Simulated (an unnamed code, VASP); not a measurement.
# SnF2 (1T-SnF2 monolayer): VASP beside the unnamed code, part 2 of 2

Wanted: the spread between two codes on one cell, functional and k mesh. The structure shown is the start of the unnamed-code relaxation below; VASP solves that cell, so the two are compared at the walk's first step.

VASP 6.6.1 and the unnamed code.

So far: Starting point; the unnamed code: relaxation, LDA.

### Step 3. VASP: single point, LDA, start cell

Level of this step: LDA; plane waves and PAW (F, Sn_d) (VASP).

The same cell, functional (in two slightly different forms), mesh and smearing now go to VASP, with its own data sets.

Lines of VASP's logs that name or quote its potential files are left out.

The input, INCAR:

```
SYSTEM = SnF2
PREC = Accurate
ENCUT = 520
EDIFF = 1E-06
NELM = 120
ISMEAR = -1
SIGMA = 0.05
LREAL = .FALSE.
ALGO = Normal
GGA = CA
NBANDS = 20
LORBIT = 11
LWAVE = .FALSE.
LCHARG = .FALSE.
ISIF = 2
LDIPOL = .TRUE.
IDIPOL = 3
DIPOL = 0.5 0.5 0.5
LVHAR = .TRUE.
LASPH = .TRUE.
GGA_COMPAT = .FALSE.
EFERMI = MIDGAP
NELMDL = -8
```

The input, POSCAR:

```
SnF2
1.0
    2.6586530000      0.0000000000      0.0000000000
   -1.3293260000      2.3024610000      0.0000000000
    0.0000000000      0.0000000000     35.5749640000
F Sn
2 1
Direct
    0.6666664159      0.3333333333      0.4680257723
    0.3333332080      0.6666666667      0.5319742277
    0.0000000000      0.0000000000      0.5000000000
```

The input, KPOINTS:

```
Automatic mesh
0
Gamma
12 12 1
0 0 0
```

Potentials, in the order of the species: F and Sn_d (LDA family, release 64).

The run is started by

```console
$ mpirun -np 1 vasp_std
```

Numbers of over 12 decimals in the logs are rounded to 6 here.

The log of the run:

```text
[banner, memory and clock lines left out]
running    1 mpi-ranks, on    1 nodes
 distrk:  each k-point on    1 cores,    1 groups
 distr:  one band on    1 cores,    1 groups

 POSCAR found type information on POSCAR F Sn
 POSCAR found :  2 types and       3 ions
 LDA part: xc-table for (Slater(with rela. corr.)+CA(PZ))
 , standard interpolation
 POSCAR, INCAR and KPOINTS ok, starting setup
 FFT: planning ... GRIDC
 FFT: planning ... GRID_SOFT
 FFT: planning ... GRID
 WAVECAR not read
 entering main loop
       N       E                     dE             d eps       ncg     rms          rms(c)
DAV:   1     0.296056046794E+03    0.29606E+03   -0.13667E+04   912   0.122E+03
DAV:   2     0.285545059680E+02   -0.26750E+03   -0.25327E+03  1000   0.316E+02
DAV:   3    -0.571473920462E+01   -0.34269E+02   -0.33298E+02   960   0.138E+02
DAV:   4    -0.657921352950E+01   -0.86447E+00   -0.86319E+00  1032   0.246E+01
DAV:   5    -0.659950744466E+01   -0.20294E-01   -0.20291E-01   976   0.386E+00
DAV:   6    -0.660044043082E+01   -0.93299E-03   -0.93298E-03  1032   0.797E-01
DAV:   7    -0.660049619021E+01   -0.55759E-04   -0.55759E-04  1108   0.171E-01
DAV:   8    -0.660049729940E+01   -0.11092E-05   -0.11093E-05   972   0.176E-02    0.114E+01
DAV:   9    -0.491011859907E+01    0.16904E+01   -0.62619E+00  1104   0.326E+01    0.564E+00
DAV:  10    -0.484460336472E+01    0.65515E-01   -0.42512E-01   884   0.556E+00    0.218E+00
DAV:  11    -0.482411989393E+01    0.20483E-01   -0.49255E-02  1020   0.312E+00    0.514E-01
DAV:  12    -0.482223124024E+01    0.18887E-02   -0.70926E-03  1220   0.138E+00    0.849E-02
DAV:  13    -0.482220198542E+01    0.29255E-04   -0.63141E-04  1084   0.349E-01    0.348E-02
DAV:  14    -0.482225438691E+01   -0.52401E-04   -0.13218E-04   988   0.107E-01    0.141E-02
DAV:  15    -0.482229172968E+01   -0.37343E-04   -0.38952E-05   956   0.747E-02    0.108E-02
DAV:  16    -0.482238722668E+01   -0.95497E-04   -0.48767E-05   912   0.433E-02    0.682E-03
DAV:  17    -0.482245415655E+01   -0.66930E-04   -0.25788E-05   884   0.152E-02    0.496E-03
DAV:  18    -0.482249234199E+01   -0.38185E-04   -0.85610E-06   736   0.691E-03    0.140E-03
DAV:  19    -0.482252681849E+01   -0.34476E-04   -0.70170E-06   696   0.375E-03    0.117E-03
DAV:  20    -0.482253531765E+01   -0.84992E-05   -0.20016E-06   800   0.465E-03    0.592E-04
DAV:  21    -0.482254017614E+01   -0.48585E-05   -0.44951E-07   680   0.185E-03    0.351E-04
DAV:  22    -0.482254191287E+01   -0.17367E-05   -0.11702E-07   712   0.114E-03    0.114E-04
DAV:  23    -0.482254307324E+01   -0.11604E-05   -0.89178E-08   656   0.674E-04    0.104E-04
DAV:  24    -0.482254348374E+01   -0.41050E-06   -0.21129E-08   664   0.379E-04
   1 F= -.48225435E+01 E0= -.48190638E+01  d E =-.695927E-02
```

From OUTCAR (step 3):

```text
ion  position               nearest neighbor table
   1  0.667  0.333  0.468-   3 1.91   3 1.91   3 1.91
   2  0.333  0.667  0.532-   3 1.91   3 1.91   3 1.91
   3  0.000  0.000  0.500-   1 1.91   2 1.91   2 1.91   1 1.91   2 1.91   1 1.91

  LATTYP: Found a hexagonal cell.
 ALAT       =     2.6586530000
 C/A-ratio  =    13.3808225443

 Subroutine GETGRP returns: Found 12 space group operations
 (whereof 12 operations were pure point group operations)

The static configuration has the point symmetry D_3d.

 Found     19 irreducible k-points:

   k-points           NKPTS =     19   k-points in BZ     NKDIM =     19   number of bands    NBANDS=     20

   dimension x,y,z NGX =    20 NGY =   20 NGZ =  270
   dimension x,y,z NGXF=    40 NGYF=   40 NGZF=  540

   ENCUT  =  520.0 eV  38.22 Ry    6.18 a.u.   4.94  4.94 66.15*2*pi/ulx,y,z

   NELECT =      28.0000    total number of electrons

 k-points in reciprocal lattice and weights: Automatic mesh
   0.00000000  0.00000000  0.00000000       0.007
   0.08333333  0.00000000  0.00000000       0.042
   0.16666667  0.00000000  0.00000000       0.042
   0.25000000 -0.00000000  0.00000000       0.042
   0.33333333  0.00000000  0.00000000       0.042
   0.41666667 -0.00000000  0.00000000       0.042
   0.50000000 -0.00000000  0.00000000       0.021
   0.08333333  0.08333333  0.00000000       0.042
   0.16666667  0.08333333  0.00000000       0.083
[...]
0.33333333  0.25000000  0.00000000       0.083
   0.33333333  0.33333333  0.00000000       0.014

 dipolmoment           0.000000      0.000000      0.000000 electrons x Angstroem

 average (electrostatic) potential at core
       1 -85.1156       2 -85.1156       3-110.1003

 E-fermi :   0.4271

 k-point     1 :       0.0000    0.0000    0.0000
  band No.  band energies     occupation
    ...
     11     -10.6777      2.00000
     12      -9.5745      2.00000
     13      -9.5745      2.00000
     14      -4.6156      2.00000
     15      -0.5217      2.00000
     16       1.3836      0.00000
     17       1.4862      0.00000
     18       2.1516      0.00000
     19       2.2988      0.00000
     20       2.5165      0.00000

 k-point     2 :       0.0833    0.0000    0.0000
  band No.  band energies     occupation
    ...
     11     -10.7208      2.00000
     12      -9.9153      2.00000
     13      -9.6248      2.00000
     14      -4.2632      2.00000
     15      -0.1044      1.99995
     16       1.5555      0.00000
     17       1.7015      0.00000
     18       2.3472      0.00000
     19       2.4962      0.00000
     20       2.7073      0.00000

 k-point     3 :       0.1667    0.0000    0.0000
  band No.  band energies     occupation
    ...
     10     -11.0526      2.00000
     11     -10.8725      2.00000
     12     -10.6581      2.00000
     13      -9.7295      2.00000
     14      -3.4350      2.00000
     15       0.9137      0.00012
     16       2.0651      0.00000
     17       2.3607      0.00000
     18       2.9340      0.00000
     19       3.0881      0.00000
    ...

  Total       34.3317802     34.3317791     34.0424826      0.0000075      0.0000000     -0.0000000
  in kB      252.5855466    252.5855383    250.4571283      0.0000549      0.0000000     -0.0000000
  external PRESSURE =     251.8760711 kB  Pullay stress =       0.0000000 kB

  energy-cutoff  :      520.00
  volume of cell :      217.77
      direct lattice vectors                 reciprocal lattice vectors
     2.658653000  0.000000000  0.000000000     0.376130319  0.217158863  0.000000000
    -1.329326000  2.302461000  0.000000000     0.000000000  0.434317889  0.000000000
     0.000000000  0.000000000 35.574964000     0.000000000  0.000000000  0.028109656

 POSITION                                       TOTAL-FORCE (eV/Angst)
 -----------------------------------------------------------------------------------
      1.32933      0.76749     16.65000         0.000000      0.000000    -15.019411
      0.00000      1.53497     18.92496        -0.000000     -0.000000     15.019411
      0.00000      0.00000     17.78748        -0.000000     -0.000000      0.000000
 -----------------------------------------------------------------------------------
    total drift:                                0.001739     -0.000000      0.000000

  FREE ENERGIE OF THE ION-ELECTRON SYSTEM (eV)
  ---------------------------------------------------
  free  energy   TOTEN  =        -4.8225434837 eV

  energy  without entropy=       -4.8155842153  energy(sigma->0) =       -4.81906385

 vacuum level on the upper side and lower side of the slab         2.161         2.161

 total charge
# of ion       s       p       d       tot
------------------------------------------
    1        1.802   4.470   0.000   6.272
    2        1.802   4.470   0.000   6.272
    3        1.230   1.547  10.613  13.391
--------------------------------------------------
tot          4.834  10.487  10.613  25.935

[... 3 further parts left out ...]
```

### Step 4. Side by side

Known differences besides the potentials themselves: the two LDA forms differ slightly; the unnamed code cuts the interaction across the vacuum, VASP repeats the sheet with a dipole correction (LDIPOL); the cutoff is 420 eV in the unnamed code and 520 eV in VASP; VASP's log shows a relativistic correction to its local exchange, the unnamed code's none. Total energies have different zeros and are not compared.

Forces (eV/Å; atoms numbered as in POSCAR):

```
atom        unnamed x, y, z           VASP x, y, z
  F1  0.000, 0.000, -14.654  0.000, 0.000, -15.019
  F2   0.000, 0.000, 14.654   0.000, 0.000, 15.019
 Sn3    0.000, 0.000, 0.000    0.000, 0.000, 0.000
```

The forces differ by 172 meV/Å r.m.s., which is 2.4 % of the r.m.s. force of 7.080 eV/Å (both taken over all components). Where the cell holds vacuum, a pressure given here is an average over it and none of the material.

### Step 5. Outcome

```yaml
r_m_s_force_difference_single_point_lda_start_cell: 2.4 % of the r.m.s. force
```

The r.m.s. force difference is 2.4 % of the r.m.s. force (single point, LDA, start cell), within the 3 % picked in this series as the mark of a large difference. Such differences can come from data sets, numerical settings and the points named under the comparisons, not from the functional's error against experiment.

[Lines on the potential files, build, host, timing and source positions are cut from VASP's logs without a mark.]

[Logs are printed without paths, hosts, clocks, repeated set-up lines and the standing remarks that a program may print on its own settings, such as how far it seeks lower states.]

[Hosts, paths, dates, database ids (printed as entryN), source tags and the programs' standing remarks are cut or masked in the printed files.]

[VASP runs that did not converge can be left out without a line of their own.]
